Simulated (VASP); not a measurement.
Input of a VASP 6.6.1 run:

The input INCAR:

```
ALGO = Normal
EDIFF = 1E-6
ENCUT = 500
GGA = PE
GGA_COMPAT = False
ISIF = 2
ISMEAR = 0
LASPH = True
LCHARG = False
LREAL = False
LWAVE = False
NBANDS = 16
NELM = 120
PREC = Accurate
SIGMA = 0.02
```

The input KPOINTS:

```
k-points
0
Gamma
  8 8 6
```

The input POSCAR:

```
Si
1.0
    3.8676348683      0.0000000000      0.0000000000
    0.0000000000      3.8676348683      0.0000000000
    0.0000000000      0.0000000000      5.4696616703
Si
4
Direct
    0.0000000000      0.0000000000      0.0000000000
    0.0000000000      0.5000000000      0.2500000000
    0.5000000000      0.5000000000      0.5000000000
    0.5000000000      1.0000000000      0.7500000000
```

Potentials or basis: VASP PAW PBE potentials, release 64 (Si).

The run is started by

```bash
$ cat potpaw_PBE.64/Si/POTCAR > POTCAR
$ mpirun -np 1 vasp_std > vasp.out
```

(1) What does it give for the band gap on the k mesh?

(2) What does it give for the pressure?

## Answers

(1) 0.61 eV.

(2) 0.0 GPa.

Run time: the PBE single point behind this (4 atoms in its input) took 56 s of wall time on one MPI rank of AMD EPYC 7R13. The host was shared with other jobs.
